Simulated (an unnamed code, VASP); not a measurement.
# Cross-check of Ta2C between VASP and the unnamed code, part 2 of 2

One calculation is typed for both programs; each brings its own data sets. How far apart do they land? The cell is taken from a series of runs on this material, whose earlier steps may have relaxed, scaled, displaced or heated it; both programs get it as it stands.

VASP 6.6.1 and the unnamed code.

So far: Set-up; the unnamed code: zone-centre phonons, PBEsol.

## 3. VASP: zone-centre phonons, PBEsol

Level of this step: PBEsol; plane waves and PAW (C, Ta_pv) (VASP).

The same cell, functional, mesh and smearing now go to VASP, with its own data sets.

Lines of VASP's logs that name or quote its potential files are left out.

Contents of INCAR:

```
SYSTEM = Ta2C
PREC = Accurate
ENCUT = 600
EDIFF = 1E-08
NELM = 120
ISMEAR = 1
SIGMA = 0.15
LREAL = .FALSE.
ALGO = Normal
GGA = PS
NBANDS = 19
LASPH = .TRUE.
LORBIT = 11
LWAVE = .FALSE.
LCHARG = .FALSE.
ISIF = 2
IBRION = 8
GGA_COMPAT = .FALSE.
NELMDL = -8
KPAR = 2
```

Contents of POSCAR:

```
Ta2C
1.0
    3.0575880298      0.0000000000      0.0000000000
   -1.5287940149      2.6479489081      0.0000000000
    0.0000000000      0.0000000000     28.6000000000
C Ta
1 2
Direct
    0.0000000000      0.0000000000      0.3496503497
    0.3333333333      0.6666666667      0.3917546040
    0.6666666667      0.3333333333      0.3075460954
```

Contents of KPOINTS:

```
Automatic mesh
0
Gamma
18 18 1
0 0 0
```

The projector-augmented-wave data sets are C and Ta_pv (PBE family, release 64).

The run is started by

```console
mpirun -np 2 vasp_std
```

Numbers of over 12 decimals in the logs are rounded to 6 here.

Output:

```text
[banner, memory and clock lines left out]
running    2 mpi-ranks, on    1 nodes
 distrk:  each k-point on    1 cores,    2 groups
 distr:  one band on    1 cores,    1 groups

 POSCAR found type information on POSCAR C Ta
 POSCAR found :  2 types and       3 ions
|                                                                             |
|               ----> ADVICE to this user running VASP <----                  |
|                                                                             |
|     You enforced a specific xc type in the INCAR file but a different       |
|     [... a line on the potential file left out ...]
|     I HOPE YOU KNOW WHAT YOU ARE DOING!                                     |
|                                                                             |

 LDA part: xc-table for (Slater+PW92), standard interpolation
 POSCAR, INCAR and KPOINTS ok, starting setup
 FFT: planning ... GRIDC
 FFT: planning ... GRID_SOFT
 FFT: planning ... GRID
 WAVECAR not read
 entering main loop
       N       E                     dE             d eps       ncg     rms          rms(c)
DAV:   1     0.180474505322E+03    0.18047E+03   -0.14149E+04  1734   0.118E+03
DAV:   2    -0.257594365439E+02   -0.20623E+03   -0.20369E+03  1979   0.266E+02
DAV:   3    -0.386461222384E+02   -0.12887E+02   -0.12655E+02  1951   0.618E+01
DAV:   4    -0.389592184696E+02   -0.31310E+00   -0.30791E+00  1990   0.865E+00
DAV:   5    -0.389635591958E+02   -0.43407E-02   -0.43336E-02  1879   0.101E+00
DAV:   6    -0.389636641754E+02   -0.10498E-03   -0.10496E-03  1953   0.153E-01
DAV:   7    -0.389636687556E+02   -0.45802E-05   -0.45800E-05  1916   0.283E-02
DAV:   8    -0.389636689978E+02   -0.24219E-06   -0.24244E-06  2009   0.576E-03    0.288E+01
DAV:   9    -0.338980430483E+02    0.50656E+01   -0.30485E+01  1690   0.302E+01    0.115E+01
DAV:  10    -0.336937199206E+02    0.20432E+00   -0.16306E+00  1634   0.793E+00    0.411E+00
DAV:  11    -0.336528924155E+02    0.40828E-01   -0.15050E-01  1659   0.240E+00    0.346E-01
DAV:  12    -0.336505016601E+02    0.23908E-02   -0.19271E-02  1916   0.729E-01    0.195E-01
DAV:  13    -0.336509083180E+02   -0.40666E-03   -0.37925E-03  1701   0.441E-01    0.653E-02
DAV:  14    -0.336511549436E+02   -0.24663E-03   -0.48431E-04  1820   0.137E-01    0.379E-02
[...]
DAV:  22    -0.336525751117E+02   -0.17718E-04   -0.85013E-07  1748   0.294E-03    0.671E-04
DAV:  23    -0.336525811908E+02   -0.60791E-05   -0.30922E-07  1665   0.231E-03    0.392E-04
DAV:  24    -0.336525832251E+02   -0.20344E-05   -0.60965E-08  1566   0.902E-04    0.189E-04
DAV:  25    -0.336525838396E+02   -0.61443E-06   -0.12208E-08  1351   0.438E-04    0.812E-05
DAV:  26    -0.336525840801E+02   -0.24050E-06   -0.74386E-09  1341   0.294E-04    0.314E-05
DAV:  27    -0.336525841028E+02   -0.22693E-07   -0.13656E-10   985   0.780E-05    0.188E-05
DAV:  28    -0.336525841129E+02   -0.10085E-07   -0.23641E-10   979   0.840E-05    0.779E-06
DAV:  29    -0.336525841119E+02    0.92268E-09    0.13367E-10   832   0.307E-05
   1 F= -.33652584E+02 E0= -.33652712E+02  d E =0.383612E-03
 Linear response reoptimize wavefunctions to high precision
DAV:   1    -0.336525841114E+02    0.49658E-09    0.12923E-10   960   0.245E-05
DAV:   2    -0.336525841115E+02   -0.16371E-10    0.15405E-10   778   0.801E-06
 Linear response DOF=           4
 Linear response progress:
  Degree of freedom:   1/  4
       N       E                     dE             d eps       ncg     rms          rms(c)
RMM:   1    -0.120570837227E+00   -0.12057E+00    0.91689E-02  7363   0.205E+00
RMM:   2    -0.118565654329E+00    0.20052E-02   -0.92925E-03  5585   0.484E-01    0.241E-01
RMM:   3    -0.118779077374E+00   -0.21342E-03   -0.16677E-03  5755   0.210E-01    0.128E-01
RMM:   4    -0.119679596422E+00   -0.90052E-03   -0.99433E-04  5711   0.150E-01    0.218E-02
RMM:   5    -0.119569151558E+00    0.11044E-03   -0.64649E-05  5794   0.425E-02    0.586E-03
RMM:   6    -0.119566111500E+00    0.30401E-05   -0.96277E-06  6546   0.137E-02    0.178E-03
RMM:   7    -0.119555101273E+00    0.11010E-04   -0.89576E-07  6099   0.413E-03    0.644E-04
RMM:   8    -0.119557831692E+00   -0.27304E-05   -0.17974E-07  6620   0.153E-03    0.346E-04
RMM:   9    -0.119559797541E+00   -0.19658E-05   -0.27520E-08  5961   0.629E-04    0.133E-04
RMM:  10    -0.119560152995E+00   -0.35545E-06   -0.13103E-08  6168   0.233E-04    0.505E-05
RMM:  11    -0.119560360818E+00   -0.20782E-06   -0.35210E-09  6505   0.947E-05    0.206E-05
RMM:  12    -0.119560456716E+00   -0.95897E-07   -0.34264E-09  6535   0.375E-05    0.416E-06
RMM:  13    -0.119560458843E+00   -0.21270E-08   -0.11725E-09  6972   0.165E-05    0.166E-06
 first order change of Fermi-energy  -0.32228E-02
 force on displaced ion       1 direction 1 : -19.998   0.000   0.000
 Linear response progress:
  Degree of freedom:   2/  4
       N       E                     dE             d eps       ncg     rms          rms(c)
RMM:   1    -0.143301939011E+00   -0.14330E+00    0.13572E-01  3107   0.216E+00
RMM:   2    -0.141920628744E+00    0.13813E-02   -0.10277E-02  2294   0.565E-01    0.460E-01
RMM:   3    -0.144635785662E+00   -0.27152E-02   -0.56141E-03  2439   0.333E-01    0.371E-01
RMM:   4    -0.144415644287E+00    0.22014E-03   -0.55091E-03  2589   0.277E-01    0.294E-01
RMM:   5    -0.142686155666E+00    0.17295E-02   -0.14497E-03  2226   0.170E-01    0.185E-02
RMM:   6    -0.142508630976E+00    0.17752E-03   -0.10628E-04  2379   0.505E-02    0.875E-03
RMM:   7    -0.142479470875E+00    0.29160E-04   -0.10012E-05  2586   0.163E-02    0.190E-03
RMM:   8    -0.142473085623E+00    0.63853E-05   -0.13028E-06  2591   0.484E-03    0.785E-04
RMM:   9    -0.142470754108E+00    0.23315E-05    0.51843E-07  2549   0.162E-03    0.274E-04
RMM:  10    -0.142471251710E+00   -0.49760E-06   -0.69525E-08  2595   0.565E-04    0.104E-04
RMM:  11    -0.142471231168E+00    0.20541E-07   -0.71264E-08  2383   0.232E-04    0.616E-05
RMM:  12    -0.142471181276E+00    0.49892E-07   -0.59955E-08  2429   0.130E-04    0.299E-05
RMM:  13    -0.142471153827E+00    0.27449E-07   -0.51335E-09  2516   0.158E-04    0.206E-05
RMM:  14    -0.142471250291E+00   -0.96464E-07    0.24860E-08  2524   0.522E-05    0.130E-05
RMM:  15    -0.142471210401E+00    0.39889E-07    0.64279E-09  2515   0.441E-05    0.404E-06
RMM:  16    -0.142471221877E+00   -0.11476E-07    0.28666E-09  2515   0.275E-05    0.305E-06
RMM:  17    -0.142471221556E+00    0.32118E-09    0.44140E-10  2625   0.260E-05    0.225E-06
 first order change of Fermi-energy  -0.37541E-02
 force on displaced ion       1 direction 3 :   0.000  -0.000 -16.698
 Linear response progress:
  Degree of freedom:   3/  4
       N       E                     dE             d eps       ncg     rms          rms(c)
RMM:   1    -0.131022557173E+00   -0.13102E+00    0.12593E+01  6247   0.259E+01
RMM:   2    -0.161486315201E+00   -0.30464E-01   -0.41457E-02  9445   0.163E+00    0.199E-01
RMM:   3    -0.160655658870E+00    0.83066E-03   -0.65822E-03 11140   0.474E-01    0.108E-01
RMM:   4    -0.159806528646E+00    0.84913E-03   -0.65628E-04 12147   0.166E-01    0.400E-02
RMM:   5    -0.159681001921E+00    0.12553E-03   -0.14048E-04 12961   0.593E-02    0.405E-02
RMM:   6    -0.159567117498E+00    0.11388E-03   -0.81195E-05 11634   0.353E-02    0.125E-02
RMM:   7    -0.159542889154E+00    0.24228E-04   -0.47457E-05 11371   0.176E-02    0.189E-03
RMM:   8    -0.159543770472E+00   -0.88132E-06   -0.31207E-05 12835   0.606E-03    0.145E-03
RMM:   9    -0.159544841509E+00   -0.10710E-05   -0.22516E-05 11961   0.291E-03    0.355E-04
RMM:  10    -0.159544657585E+00    0.18392E-06   -0.14780E-05 13182   0.125E-03    0.238E-04
RMM:  11    -0.159545131468E+00   -0.47388E-06   -0.97572E-06 12528   0.635E-04    0.114E-04
RMM:  12    -0.159545397507E+00   -0.26604E-06   -0.57786E-06 12742   0.351E-04    0.316E-05
RMM:  13    -0.159545434625E+00   -0.37118E-07   -0.39445E-06 12684   0.228E-04    0.198E-05
RMM:  14    -0.159545479343E+00   -0.44718E-07   -0.23680E-06 13226   0.151E-04    0.126E-05
RMM:  15    -0.159545522595E+00   -0.43253E-07   -0.15047E-06 12310   0.109E-04    0.490E-06
RMM:  16    -0.159545533556E+00   -0.10960E-07   -0.93639E-07 12851   0.815E-05    0.312E-06
RMM:  17    -0.159545543906E+00   -0.10350E-07   -0.64158E-07 12243   0.621E-05    0.230E-06
RMM:  18    -0.159545553827E+00   -0.99212E-08   -0.46375E-07 10283   0.506E-05    0.115E-06
RMM:  19    -0.159545559010E+00   -0.51829E-08   -0.32266E-07  9207   0.421E-05    0.998E-07
RMM:  20    -0.159545562286E+00   -0.32755E-08   -0.21728E-07  8251   0.364E-05    0.529E-07
RMM:  21    -0.159545564165E+00   -0.18791E-08   -0.19370E-07  6188   0.321E-05    0.602E-07
RMM:  22    -0.159545564152E+00    0.12914E-10   -0.11965E-07  5616   0.293E-05    0.785E-07
RMM:  23    -0.159545562754E+00    0.13976E-08   -0.10008E-07  4563   0.272E-05    0.122E-06
RMM:  24    -0.159545563602E+00   -0.84739E-09   -0.73947E-08  4544   0.259E-05    0.101E-06
 first order change of Fermi-energy   0.20230E-04
 force on displaced ion       2 direction 1 : -10.199   0.001   0.008
 Linear response progress:
  Degree of freedom:   4/  4
       N       E                     dE             d eps       ncg     rms          rms(c)
RMM:   1    -0.240860798651E+00   -0.24086E+00    0.11437E+01  1414   0.254E+01
RMM:   2    -0.275783645845E+00   -0.34923E-01   -0.52330E-02  2170   0.176E+00    0.410E-01
RMM:   3    -0.276264533772E+00   -0.48089E-03   -0.45564E-03  2385   0.371E-01    0.265E-01
RMM:   4    -0.281190986064E+00   -0.49265E-02   -0.62675E-03  2736   0.319E-01    0.346E-01
RMM:   5    -0.275504161858E+00    0.56868E-02   -0.27176E-03  2552   0.200E-01    0.368E-02
RMM:   6    -0.275252074677E+00    0.25209E-03   -0.23578E-04  2679   0.718E-02    0.124E-02
RMM:   7    -0.275250083854E+00    0.19908E-05   -0.21921E-05  2607   0.214E-02    0.582E-03
RMM:   8    -0.275258305661E+00   -0.82218E-05   -0.49065E-06  2532   0.110E-02    0.174E-03
RMM:   9    -0.275259225007E+00   -0.91935E-06   -0.87227E-07  2945   0.413E-03    0.893E-04
RMM:  10    -0.275258552312E+00    0.67269E-06   -0.28116E-07  2542   0.173E-03    0.386E-04
RMM:  11    -0.275260384049E+00   -0.18317E-05   -0.41934E-07  2669   0.103E-03    0.180E-04
RMM:  12    -0.275260452789E+00   -0.68740E-07   -0.28571E-07  2586   0.610E-04    0.100E-04
RMM:  13    -0.275261654812E+00   -0.12020E-05   -0.17639E-07  2632   0.424E-04    0.607E-05
RMM:  14    -0.275262244704E+00   -0.58989E-06   -0.18308E-07  2664   0.275E-04    0.282E-05
RMM:  15    -0.275262251880E+00   -0.71764E-08   -0.66687E-08  2681   0.158E-04    0.169E-05
 first order change of Fermi-energy   0.70991E-01
 force on displaced ion       2 direction 3 :   0.000   0.000 -18.067
 Linear response finished
```

Parts of OUTCAR (step 3):

```text
ion  position               nearest neighbor table
   1  0.000  0.000  0.350-   2 2.14   3 2.14   2 2.14   3 2.14   3 2.14   2 2.14
   2  0.333  0.667  0.392-   1 2.14   1 2.14   1 2.14   3 2.99   3 2.99   3 2.99
   3  0.667  0.333  0.308-   1 2.14   1 2.14   1 2.14   2 2.99   2 2.99   2 2.99

  LATTYP: Found a hexagonal cell.
 ALAT       =     3.0575880298
 C/A-ratio  =     9.3537781157

 Subroutine GETGRP returns: Found 12 space group operations
 (whereof  6 operations were pure point group operations)

The static configuration has the point symmetry C_3v.
 The point group associated with its full space group is D_3d.

 Found     37 irreducible k-points:

   k-points           NKPTS =     37   k-points in BZ     NKDIM =     37   number of bands    NBANDS=     19

   dimension x,y,z NGX =    24 NGY =   24 NGZ =  240
   dimension x,y,z NGXF=    48 NGYF=   48 NGZF=  480

   ENCUT  =  600.0 eV  44.10 Ry    6.64 a.u.   6.11  6.11 57.12*2*pi/ulx,y,z

   NELECT =      26.0000    total number of electrons

 k-points in reciprocal lattice and weights: Automatic mesh
   0.00000000  0.00000000  0.00000000       0.003
   0.05555556  0.00000000  0.00000000       0.019
   0.11111111  0.00000000  0.00000000       0.019
   0.16666667  0.00000000  0.00000000       0.019
   0.22222222  0.00000000  0.00000000       0.019
   0.27777778  0.00000000  0.00000000       0.019
   0.33333333  0.00000000  0.00000000       0.019
   0.38888889  0.00000000  0.00000000       0.019
   0.44444444  0.00000000  0.00000000       0.019
[...]
0.33333333  0.27777778  0.00000000       0.037
   0.33333333  0.33333333  0.00000000       0.006

 average (electrostatic) potential at core
       1 -57.9996       2 -45.3560       3 -45.3560

  Total        0.1327694      0.1327694      0.1070721      0.0000000      0.0000000      0.0000000
  in kB        0.9186583      0.9186583      0.7408532      0.0000000      0.0000000      0.0000000
  external PRESSURE =       0.8593900 kB  Pullay stress =       0.0000000 kB

  energy-cutoff  :      600.00
  volume of cell :      231.56
      direct lattice vectors                 reciprocal lattice vectors
     3.057588030  0.000000000  0.000000000     0.327055179  0.188825396  0.000000000
    -1.528794015  2.647948908  0.000000000     0.000000000  0.377650791  0.000000000
     0.000000000  0.000000000 28.600000000     0.000000000  0.000000000  0.034965035

 POSITION                                       TOTAL-FORCE (eV/Angst)
 -----------------------------------------------------------------------------------
      0.00000      0.00000     10.00000         0.000000      0.000000      0.000000
     -0.00000      1.76530     11.20418        -0.000000     -0.000000      0.054473
      1.52879      0.88265      8.79582         0.000000      0.000000     -0.054473
 -----------------------------------------------------------------------------------
    total drift:                               -0.000000      0.000000     -0.000018

 Eigenvectors and eigenvalues of the dynamical matrix
 ----------------------------------------------------

   1 f  =   20.504004 THz   128.830455 2PiTHz  683.939946 cm-1    84.797708 meV
             X         Y         Z           dx          dy          dz
      0.000000  0.000000 10.000000     0.983808    0.000012   -0.000000
     -0.000000  1.765299 11.204182    -0.126730   -0.000001   -0.000000
      1.528794  0.882650  8.795818    -0.126730   -0.000001   -0.000000

   2 f  =   20.504004 THz   128.830455 2PiTHz  683.939946 cm-1    84.797708 meV
             X         Y         Z           dx          dy          dz
      0.000000  0.000000 10.000000    -0.000012    0.983808    0.000000
     -0.000000  1.765299 11.204182     0.000001   -0.126730   -0.000000
      1.528794  0.882650  8.795818     0.000001   -0.126730   -0.000000

   3 f  =   18.736063 THz   117.722153 2PiTHz  624.967775 cm-1    77.486094 meV
             X         Y         Z           dx          dy          dz
      0.000000  0.000000 10.000000     0.000000   -0.000000    0.983812
     -0.000000  1.765299 11.204182    -0.000000    0.000000   -0.126715
      1.528794  0.882650  8.795818     0.000000   -0.000000   -0.126715

   4 f  =    6.126340 THz    38.492930 2PiTHz  204.352711 cm-1    25.336496 meV
             X         Y         Z           dx          dy          dz
      0.000000  0.000000 10.000000     0.000000    0.000000   -0.000000
     -0.000000  1.765299 11.204182    -0.000000   -0.000000   -0.707107
      1.528794  0.882650  8.795818     0.000000    0.000000    0.707107

   5 f  =    3.747754 THz    23.547835 2PiTHz  125.011631 cm-1    15.499460 meV
             X         Y         Z           dx          dy          dz
      0.000000  0.000000 10.000000    -0.000000   -0.000000   -0.000000
     -0.000000  1.765299 11.204182     0.707107   -0.000052    0.000000
      1.528794  0.882650  8.795818    -0.707107    0.000052    0.000000

   6 f  =    3.747754 THz    23.547835 2PiTHz  125.011631 cm-1    15.499460 meV
             X         Y         Z           dx          dy          dz
      0.000000  0.000000 10.000000     0.000000    0.000000   -0.000000
     -0.000000  1.765299 11.204182     0.000052    0.707107    0.000000
      1.528794  0.882650  8.795818    -0.000052   -0.707107    0.000000

   7 f/i=    0.000110 THz     0.000688 2PiTHz    0.003654 cm-1     0.000453 meV
             X         Y         Z           dx          dy          dz
      0.000000  0.000000 10.000000     0.152069    0.094848   -0.000000
     -0.000000  1.765299 11.204182     0.590256    0.368153   -0.000000
      1.528794  0.882650  8.795818     0.590256    0.368153   -0.000000

   8 f/i=    0.000110 THz     0.000688 2PiTHz    0.003654 cm-1     0.000453 meV
             X         Y         Z           dx          dy          dz
      0.000000  0.000000 10.000000     0.094848   -0.152069   -0.000000
     -0.000000  1.765299 11.204182     0.368153   -0.590256   -0.000000
      1.528794  0.882650  8.795818     0.368153   -0.590256   -0.000000

   9 f/i=    0.000518 THz     0.003254 2PiTHz    0.017277 cm-1     0.002142 meV
             X         Y         Z           dx          dy          dz
      0.000000  0.000000 10.000000     0.000000    0.000000    0.179202
     -0.000000  1.765299 11.204182     0.000000    0.000000    0.695660
      1.528794  0.882650  8.795818     0.000000    0.000000    0.695660

 ELASTIC MODULI CONTR FROM IONIC RELAXATION (kBar)
 Direction    XX          YY          ZZ          XY          YZ          ZX
 --------------------------------------------------------------------------------
 XX        -138.6477    -73.2132   -242.8420     -0.0000     70.2231      0.0000
 YY         -73.2132   -138.6477   -242.8420      0.0000    -70.2231     -0.0000
 ZZ        -242.8420   -242.8420   -556.7069      0.0000      0.0000     -0.0000
 XY          -0.0000      0.0000      0.0000    -32.7173      0.0000     74.8153
 YZ          70.2231    -70.2231      0.0000      0.0000   -150.7242     -0.0000
 ZX           0.0000     -0.0000     -0.0000     74.8153     -0.0000   -171.0819
 --------------------------------------------------------------------------------
```

## 4. Side by side

Known differences besides the potentials themselves: the unnamed code cuts the interaction across the vacuum, VASP repeats the sheet without a dipole correction; VASP's run holds the zone centre alone; the data sets hold 30 valence electrons in the unnamed code (on its default PAW (the set named soft_2) files) and 26 in VASP; the cutoff is 420 eV in the unnamed code and 600 eV in VASP; the unnamed code makes its cores anew for this functional, VASP keeps those of its PBE data sets. Total energies have different zeros and are not compared.

Compared:

```tsv
quantity	unnamed code	VASP	difference
optical mode 1 to 2 (cm⁻¹)	124.6	125.0	-0.35 %
optical mode 3 (cm⁻¹)	203.8	204.4	-0.26 %
optical mode 4 (cm⁻¹)	619.5	625.0	-0.88 %
optical mode 5 to 6 (cm⁻¹)	681.5	683.9	-0.36 %
```

Modes are paired by rising frequency, not by their patterns, so a pair may set unlike modes beside each other; they are those without the splitting of longitudinal modes. Where the cell holds vacuum, a pressure given here is an average over it and none of the material.

## 5. Results

* r.m.s. difference of the optical zone-centre modes, each program's sorted by frequency (zone-centre phonons, PBEsol): 2.7 cm⁻¹
* difference in optical mode 4 (zone-centre phonons, PBEsol): -0.9 %

The r.m.s. difference of the optical zone-centre modes, each program's sorted by frequency is 2.7 cm⁻¹ (zone-centre phonons, PBEsol). The data sets hold unlike numbers of valence electrons (30 in the unnamed code and 26 in VASP), so part of the differences may come from the potentials. Among the rows given in per cent, the largest difference of the zone-centre phonons, PBEsol pair is in optical mode 4, -0.9 %. Such differences can come from data sets, numerical settings and the points named under the comparisons, not from the functional's error against experiment.

[Lines on the potential files, build, host, timing and source positions are cut from VASP's logs without a mark.]

[Logs are printed without paths, hosts, clocks, repeated set-up lines and the standing remarks that a program may print on its own settings, such as how far it seeks lower states.]

[Hosts, paths, dates, database ids (printed as entryN), source tags and the programs' standing remarks are cut or masked in the printed files.]

[VASP runs that did not converge can be left out without a line of their own.]
